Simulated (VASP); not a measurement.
All values below come from HSE06 screened hybrid, VASP's PBE PAW potentials (set 64) (plane waves; VASP).

The input files of a VASP run:

File POSCAR:
```
Ga36N35
1
    4.8683178924    -8.4321738171     0.0000000000
    4.8683178924     8.4321738171     0.0000000000
    0.0000000000     0.0000000000    10.5562839808
Ga N
36 35
Direct
  0.2207465307   0.1101326421   0.2496045099
  0.1112205564   0.2222805031   0.9996528769
  0.2218154464   0.1110696842   0.7495405858
  0.1097661307   0.2217026482   0.5007065319
  0.2213930927   0.4434483700   0.2497871649
  0.1113966355   0.5558162580   0.9999023297
  0.2220298630   0.4443294888   0.7502195426
  0.1115067955   0.5568273777   0.5009315584
  0.2223444228   0.7776930416   0.2500276999
  0.1110054513   0.8887621862   0.0000436928
  0.2223216115   0.7780000268   0.7501391946
  0.1113699825   0.8885915879   0.5005639074
  0.5561641801   0.1096442467   0.2495183892
  0.4443620909   0.2218163390   0.9996868329
  0.5557273693   0.1109536939   0.7494729890
  0.4437830085   0.2211158022   0.4997971696
  0.5559605413   0.4431127544   0.2438411580
  0.4446900809   0.5553319681   0.0004651662
  0.5553018153   0.4441316389   0.7514556614
  0.4427829823   0.5567038965   0.5008980744
  0.5562829796   0.7778732778   0.2498886935
  0.4444684903   0.8886835067   0.9999125708
  0.5558336744   0.7779383895   0.7501763449
  0.4434496754   0.8884403320   0.5005342696
  0.8888124244   0.1104824960   0.2498541758
  0.7777257917   0.2220550527   0.9997675750
  0.8888331793   0.1108267463   0.7504186769
  0.7781514484   0.2213192271   0.5006075019
  0.8899223280   0.4434844650   0.2497164714
  0.7778307197   0.5553169716   0.9999872147
  0.8890748171   0.4438915922   0.7500543308
  0.7795336878   0.5557571161   0.5010049423
  0.8890662519   0.7779205942   0.2500791529
  0.7777735479   0.8886803493   0.0001194234
  0.8888472772   0.7777691753   0.7499938431
  0.7779177813   0.8891771591   0.5009988775
  0.2228980716   0.1126273939   0.4380180960
  0.1110425450   0.2220227630   0.1876495407
  0.2229076513   0.1112743850   0.9378779069
  0.1110276728   0.2223954430   0.6883450604
  0.2226706092   0.4439874787   0.4382020883
  0.1116270574   0.5553867619   0.1880190611
  0.2233872844   0.4451173349   0.9383574669
  0.1111859206   0.5555701510   0.6884824956
  0.2221368723   0.7779857119   0.4379868329
  0.1106804269   0.8884055009   0.1881592884
  0.2223117121   0.7779906151   0.9379325929
  0.1108797011   0.8888726313   0.6881691510
  0.5559839283   0.1123231424   0.4379388067
  0.4443932464   0.2213637965   0.1899394016
  0.5550236378   0.1110975988   0.9378078224
  0.4449422327   0.2233911246   0.6869032294
  0.4450465959   0.5543443420   0.1905601196
  0.5555635063   0.4441788632   0.9393234013
  0.4450556601   0.5549274201   0.6875858038
  0.5557764768   0.7766438963   0.4381972734
  0.4447032077   0.8879571280   0.1880361921
  0.5550259998   0.7766137505   0.9383141610
  0.4446880201   0.8887763307   0.6881486283
  0.8884585258   0.1103668378   0.4380006476
  0.7779416336   0.2218482757   0.1877368048
  0.8888277918   0.1108194350   0.9380992332
  0.7778443046   0.2219648726   0.6882517534
  0.8877284759   0.4437200814   0.4382179641
  0.7776544390   0.5546259152   0.1900432719
  0.8888176318   0.4448181608   0.9382197013
  0.7764140131   0.5544827275   0.6877790898
  0.8870851456   0.7761889114   0.4384227594
  0.7778138710   0.8882113159   0.1880024602
  0.8885255096   0.7767591148   0.9381494164
  0.7777039597   0.8886151828   0.6885073770
```

KPOINTS:
```
Automatic mesh
0
Gamma
1 1 1
0 0 0
```

### INCAR
```
SYSTEM = Ga36N35
PREC = Normal
ENCUT = 400
EDIFF = 1E-5
NELM = 50
ALGO = Normal
LREAL = Auto
LASPH = .TRUE.
ISMEAR = 0
SIGMA = 0.05
GGA = PE
LMAXMIX = 4
LWAVE = .FALSE.
LCHARG = .FALSE.
NELMIN = 4
ISYM = 0
NELECT = 282.0
ISPIN = 2
NUPDOWN = 2
MAGMOM = 71*0.0282
LORBIT = 10
HFSCREEN = 0.2
AEXX = 0.25
LHFCALC = .TRUE.
PRECFOCK = Fast
ISIF = 0
```

POTCAR, in this order: Ga N (PBE.64 set). Program: vasp_gam. Read from the step before: WAVECAR.

What VASP printed:

File OSZICAR:
```
       N       E                     dE             d eps       ncg     rms          rms(c)
DAV:   1    -0.516183553146E+03   -0.51618E+03   -0.22140E+01   712   0.124E+01    0.946E+00
DAV:   2    -0.516344796347E+03   -0.16124E+00   -0.72026E-01   848   0.144E+00    0.647E+00
DAV:   3    -0.516344293865E+03    0.50248E-03   -0.34049E-02   824   0.473E-01    0.380E+00
DAV:   4    -0.516344374543E+03   -0.80678E-04   -0.37551E-02   800   0.435E-01    0.215E+00
DAV:   5    -0.516338077473E+03    0.62971E-02   -0.87690E-03   888   0.229E-01    0.120E+00
DAV:   6    -0.516335412051E+03    0.26654E-02   -0.24387E-03   848   0.133E-01    0.666E-01
DAV:   7    -0.516334508506E+03    0.90355E-03   -0.78940E-04   848   0.742E-02    0.370E-01
DAV:   8    -0.516334193119E+03    0.31539E-03   -0.14614E-04   832   0.330E-02    0.208E-01
DAV:   9    -0.516334093797E+03    0.99322E-04   -0.81823E-05   808   0.230E-02    0.114E-01
DAV:  10    -0.516334068751E+03    0.25047E-04   -0.21118E-05   520   0.125E-02    0.623E-02
DAV:  11    -0.516334063822E+03    0.49293E-05   -0.11000E-05   440   0.798E-03
   1 F= -.51633406E+03 E0= -.51633406E+03  d E =-.288249E-08  mag=     2.0000
```

File OUTCAR:
```
------------------------ aborting loop because EDIFF is reached ----------------------------------------
  volume of cell :      866.68
      direct lattice vectors                 reciprocal lattice vectors
     4.868317892 -8.432173817  0.000000000     0.102704879 -0.059296690  0.000000000
     4.868317892  8.432173817  0.000000000     0.102704879  0.059296690  0.000000000
     0.000000000  0.000000000 10.556283981     0.000000000  0.000000000  0.094730305
  FREE ENERGIE OF THE ION-ELECTRON SYSTEM (eV)
  ---------------------------------------------------
  free  energy   TOTEN  =      -516.3340638216 eV

  energy  without entropy=     -516.3340638187  energy(sigma->0) =     -516.33406382

  exchange ACFDT corr.  =         0.00000000  see jH, gK, PRB 81, 115126

 total charge

# of ion       s       p       d       tot
------------------------------------------
    1        1.016   1.383   0.378   2.778
    2        1.016   1.378   0.373   2.767
    3        1.016   1.379   0.374   2.768
    4        1.015   1.385   0.380   2.780
    5        1.016   1.384   0.379   2.779
    6        1.016   1.380   0.374   2.770
    7        1.015   1.380   0.375   2.771
    8        1.020   1.368   0.368   2.756
    9        1.017   1.381   0.377   2.774
   10        1.016   1.379   0.373   2.768
   11        1.016   1.385   0.377   2.777
   12        1.020   1.366   0.367   2.753
   13        1.016   1.384   0.379   2.779
   14        1.016   1.378   0.375   2.769
   15        1.015   1.379   0.374   2.768
   16        1.044   1.248   0.290   2.582
   17        1.035   1.271   0.314   2.620
   18        1.016   1.380   0.376   2.772
   19        1.020   1.389   0.382   2.790
   20        1.046   1.252   0.294   2.593
   21        1.016   1.385   0.379   2.780
   22        1.016   1.380   0.373   2.769
   23        1.016   1.380   0.375   2.771
   24        1.020   1.368   0.367   2.755
   25        1.016   1.382   0.376   2.775
   26        1.016   1.378   0.373   2.767
   27        1.016   1.389   0.377   2.782
   28        1.015   1.385   0.380   2.780
   29        1.016   1.383   0.379   2.778
   30        1.016   1.380   0.376   2.771
   31        1.015   1.380   0.375   2.771
   32        1.045   1.250   0.293   2.588
   33        1.016   1.384   0.379   2.778
   34        1.016   1.378   0.373   2.768
   35        1.016   1.380   0.374   2.769
   36        1.015   1.386   0.380   2.782
   37        1.242   2.423   0.000   3.665
   38        1.238   2.441   0.000   3.679
   39        1.240   2.433   0.000   3.673
   40        1.238   2.440   0.000   3.678
   41        1.242   2.425   0.000   3.667
   42        1.237   2.442   0.000   3.679
   43        1.239   2.436   0.000   3.675
   44        1.237   2.442   0.000   3.679
   45        1.237   2.444   0.000   3.681
   46        1.238   2.441   0.000   3.679
   47        1.240   2.435   0.000   3.675
   48        1.238   2.440   0.000   3.678
   49        1.242   2.423   0.000   3.665
   50        1.240   2.434   0.000   3.674
   51        1.240   2.434   0.000   3.674
   52        1.238   2.433   0.000   3.671
   53        1.239   2.437   0.000   3.675
   54        1.239   2.440   0.000   3.680
   55        1.237   2.437   0.000   3.674
   56        1.242   2.425   0.000   3.667
   57        1.238   2.441   0.000   3.679
   58        1.240   2.434   0.000   3.674
   59        1.238   2.440   0.000   3.678
   60        1.236   2.445   0.000   3.681
   61        1.238   2.441   0.000   3.678
   62        1.240   2.436   0.000   3.675
   63        1.238   2.441   0.000   3.678
   64        1.242   2.425   0.000   3.666
   65        1.239   2.437   0.000   3.676
   66        1.239   2.436   0.000   3.675
   67        1.237   2.436   0.000   3.673
   68        1.242   2.423   0.000   3.666
   69        1.238   2.442   0.000   3.679
   70        1.240   2.433   0.000   3.674
   71        1.238   2.441   0.000   3.679
--------------------------------------------------
tot         80.060 134.451  13.206 227.718

 magnetization (x)

# of ion       s       p       d       tot
------------------------------------------
    1        0.009  -0.001   0.003   0.011
    2        0.005  -0.002   0.007   0.010
    3        0.005  -0.004   0.005   0.006
    4        0.009  -0.001   0.001   0.009
    5        0.010  -0.001   0.002   0.011
    6        0.006  -0.003   0.006   0.009
    7        0.005  -0.003   0.003   0.005
    8        0.002  -0.001   0.001   0.002
    9        0.009  -0.000   0.003   0.012
   10        0.005  -0.003   0.007   0.010
   11        0.006  -0.003   0.005   0.007
   12        0.002  -0.001   0.002   0.002
   13        0.009  -0.001   0.003   0.011
   14        0.004  -0.002   0.006   0.009
...
```
(Selected blocks of OUTCAR.)

The cell is charged, with a uniform compensating background. The supercell is sampled at Γ alone, which is coarse: total energies, pressure and levels can be off, energies of defects by several tenths of an eV.

The cell is a supercell with a defect, built from GaN (wurtzite): vac_N, charge +1. NUPDOWN = 2 holds it in a triplet, which is an excited state: the highest filled spin-up level (4.57 eV) lies above the lowest empty spin-down level (2.02 eV). The energy is therefore not that of the vacancy's ground state, which is a closed-shell singlet. The cell's shape comes from a PBE relaxation.
